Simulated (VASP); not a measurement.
Level of theory: PBEsol GGA, VASP's PBE PAW potentials (set 64) (plane waves; VASP).

VASP ran on this input.

### POSCAR
```
Be4S3Se
1
    0.0011105111     4.9181383957     4.9163922009
    4.9181383957     0.0011105111     4.9163922009
    2.4596244534     2.4596244534    -0.0000000000
Be Se S
4 1 3
Direct
  0.9923639525   0.9923639525   0.0152720950
  0.9958389996   0.5113890516   0.9927719487
  0.5113890516   0.9958389996   0.9927719487
  0.5003244898   0.5003244898   0.9993510205
  0.1251207250   0.1251207250   0.2497585500
  0.1248746899   0.6250102537   0.2501150564
  0.6250102537   0.1248746899   0.2501150564
  0.6250778379   0.6250778379   0.2498443242
```

INCAR:
```
NSW  =  60   ! most ionic steps
ISIF  =  3   ! ions, shape and volume
GGA  =  PS   ! PBEsol
LCHARG  =  .FALSE.
LMAXMIX  =  4   ! l cut-off of mixed one-centre charges
LWAVE  =  .FALSE.
SYSTEM  =  Be4S3Se
ISMEAR  =  0   ! Gaussian
EDIFF  =  1E-6
ENCUT  =  400   ! plane-wave cut-off (eV)
EDIFFG  =  -0.02
LASPH  =  .TRUE.   ! aspherical one-centre terms
IBRION  =  2   ! conjugate gradients
NELM  =  100
LREAL  =  .FALSE.   ! projection in real space or not
SIGMA  =  0.05
PREC  =  Accurate
ALGO  =  Normal   ! blocked Davidson
```

File KPOINTS:
```
Automatic mesh
0
Gamma
4 4 7
0 0 0
```

POTCAR, in this order: Be Se S (PBE.64 set). Program: vasp_std.

The resulting files:

**OSZICAR**
```
       N       E                     dE             d eps       ncg     rms          rms(c)
DAV:   1     0.122048169969E+03    0.12205E+03   -0.11790E+04  1554   0.107E+03
DAV:   2    -0.320530875465E+02   -0.15410E+03   -0.14657E+03  2227   0.204E+02
DAV:   3    -0.415721429572E+02   -0.95191E+01   -0.94773E+01  1951   0.571E+01
DAV:   4    -0.417428442107E+02   -0.17070E+00   -0.17044E+00  2037   0.937E+00
DAV:   5    -0.417460969435E+02   -0.32527E-02   -0.32516E-02  1926   0.124E+00    0.984E+00
DAV:   6    -0.412165010115E+02    0.52960E+00   -0.44254E-01  1914   0.318E+00    0.640E+00
DAV:   7    -0.410330337146E+02    0.18347E+00   -0.52103E-01  1884   0.363E+00    0.113E+00
DAV:   8    -0.410312712617E+02    0.17625E-02   -0.33635E-02  1915   0.106E+00    0.357E-01
DAV:   9    -0.410313317391E+02   -0.60477E-04   -0.35538E-03  1912   0.354E-01    0.952E-02
DAV:  10    -0.410313451410E+02   -0.13402E-04   -0.13317E-04  1917   0.848E-02    0.529E-02
DAV:  11    -0.410313809452E+02   -0.35804E-04   -0.87327E-05  1904   0.517E-02    0.210E-02
DAV:  12    -0.410313918204E+02   -0.10875E-04   -0.12849E-05  1914   0.246E-02    0.116E-02
DAV:  13    -0.410313940237E+02   -0.22033E-05   -0.38435E-06  1877   0.125E-02    0.428E-03
DAV:  14    -0.410313940085E+02    0.15108E-07   -0.24446E-07  1292   0.304E-03
   1 F= -.41031394E+02 E0= -.41031394E+02  d E =-.410314E+02
       N       E                     dE             d eps       ncg     rms          rms(c)
DAV:   1    -0.410318356104E+02   -0.44159E-03   -0.74874E-03  1839   0.475E-01    0.123E-01
DAV:   2    -0.410315669810E+02    0.26863E-03   -0.65435E-04  1889   0.156E-01    0.509E-02
DAV:   3    -0.410315247815E+02    0.42200E-04   -0.24220E-04  1884   0.702E-02    0.249E-02
DAV:   4    -0.410315250047E+02   -0.22324E-06   -0.84175E-06  1899   0.169E-02
   2 F= -.41031525E+02 E0= -.41031525E+02  d E =-.130996E-03
```

File OUTCAR:
```
------------------------ aborting loop because EDIFF is reached ----------------------------------------
  FORCE on cell =-STRESS in cart. coord.  units (eV):
  Direction    XX          YY          ZZ          XY          YZ          ZX
  --------------------------------------------------------------------------------------
  Total        0.0128168      0.0128168      0.0101752     -0.0071825      0.0000000      0.0000000
  in kB        0.1729867      0.1729867      0.1373336     -0.0969411      0.0000000      0.0000000
  external PRESSURE =       0.1611023 kB  Pullay stress =       0.0000000 kB
  volume of cell :      118.71
      direct lattice vectors                 reciprocal lattice vectors
     0.000507709  4.915294202  4.913368429    -0.101733819  0.101733819  0.101763181
     4.915294202  0.000507709  4.913368429     0.101733819 -0.101733819  0.101763181
     2.457900955  2.457900955  0.000000000     0.203425610  0.203425610 -0.203526362
 POSITION                                       TOTAL-FORCE (eV/Angst)
 -----------------------------------------------------------------------------------
      4.91580      4.91580      9.75206         0.000000      0.000000     -0.001456
      4.95456      7.33494      7.40481         0.003006     -0.003006     -0.005857
      7.33494      4.95456      7.40481        -0.003006      0.003006     -0.005857
      4.91580      4.91580      4.91794        -0.000000     -0.000000      0.010922
      1.22895      1.22895      1.22995        -0.000000     -0.000000      0.004098
      3.68664      1.22917      3.68428        -0.002536      0.002536      0.000051
      1.22917      3.68664      3.68428         0.002536     -0.002536      0.000051
      3.68685      3.68685      6.14219         0.000000      0.000000     -0.001950
 -----------------------------------------------------------------------------------
    total drift:                                0.000001      0.000001      0.000298
  FREE ENERGIE OF THE ION-ELECTRON SYSTEM (eV)
  ---------------------------------------------------
  free  energy   TOTEN  =       -41.0315250047 eV

  energy  without entropy=      -41.0315250047  energy(sigma->0) =      -41.03152500

 reached required accuracy - stopping structural energy minimisation
```
(Selected blocks of OUTCAR.)

CONTCAR:
```
Be4S3Se
   1.00000000000000
     0.0005077092461774    4.9152942016387993    4.9133684294429063
     4.9152942016387993    0.0005077092461774    4.9133684294429063
     2.4579009554424891    2.4579009554424891    0.0000000000000000
  Be              Se              S
     4     1     3
Direct
     0.9924004554783895    0.9924004554783895    0.0151990890432209
     0.9957016274366058    0.5113715233065966    0.9929268491567959
     0.5113715233065966    0.9957016274366058    0.9929268491567959
     0.5004656013171412    0.5004656013171412    0.9990687974657192
     0.1251639782921901    0.1251639782921901    0.2496720434156269
     0.1249160576948510    0.6249315921422554    0.2501523501628864
     0.6249315921422554    0.1249160576948510    0.2501523501628864
     0.6250491643319631    0.6250491643319631    0.2499016713360737
```

### OUTCAR
```
 val. band max:        4.2137745036   @ k =   0.0000   0.0000   0.0000

 cond. band min:       6.7430301628   @ k =   0.0000   0.0000   0.0000


 Fermi energy:         4.4443995085

 k-point     1 :       0.0000    0.0000    0.0000
  band No.  band energies     occupation
      1      -9.8169      2.00000
      2      -8.2670      2.00000
      3      -8.2186      2.00000
      4      -7.6979      2.00000
      5      -1.9755      2.00000
      6      -1.8574      2.00000
      7      -1.1427      2.00000
      8       1.2059      2.00000
      9       1.2320      2.00000
     10       2.6136      2.00000
     11       2.8364      2.00000
     12       2.8370      2.00000
     13       3.0327      2.00000
     14       4.0415      2.00000
     15       4.0659      2.00000
     16       4.2138      2.00000
     17       6.7430      0.00000
     18       8.5451      0.00000
     19       8.9693      0.00000
     20       8.9957      0.00000
     21       9.3856      0.00000

 k-point     2 :       0.2500    0.0000    0.0000
  band No.  band energies     occupation
      1      -9.6427      2.00000
      2      -8.5577      2.00000
      3      -8.1806      2.00000
      4      -7.7961      2.00000
      5      -1.6678      2.00000
      6      -1.1969      2.00000
      7      -0.8875      2.00000
      8       0.7966      2.00000
      9       1.3790      2.00000
     10       2.1045      2.00000
     11       2.4395      2.00000
     12       2.8065      2.00000
     13       2.9292      2.00000
     14       2.9950      2.00000
     15       3.8660      2.00000
     16       4.0253      2.00000
     17       7.3794      0.00000
     18       8.9760      0.00000
     19       9.1571      0.00000
     20       9.2608      0.00000
     21       9.5002      0.00000

 k-point     3 :       0.5000    0.0000    0.0000
  band No.  band energies     occupation
      1      -9.1702      2.00000
      2      -9.1566      2.00000
      3      -8.0492      2.00000
...
```

The structure was generated: Be4S3Se was put into an ordered model structure (Amm2), which need not be its known phase. This run relaxes it. Symmetry was kept, so distortions that lower it aren't found. The start is the result of an earlier pass. The band edges are only the extremes on the 4×4×7 mesh, which misses k = 1/2 along the third axis, so the true gap can be narrower and needn't be direct.
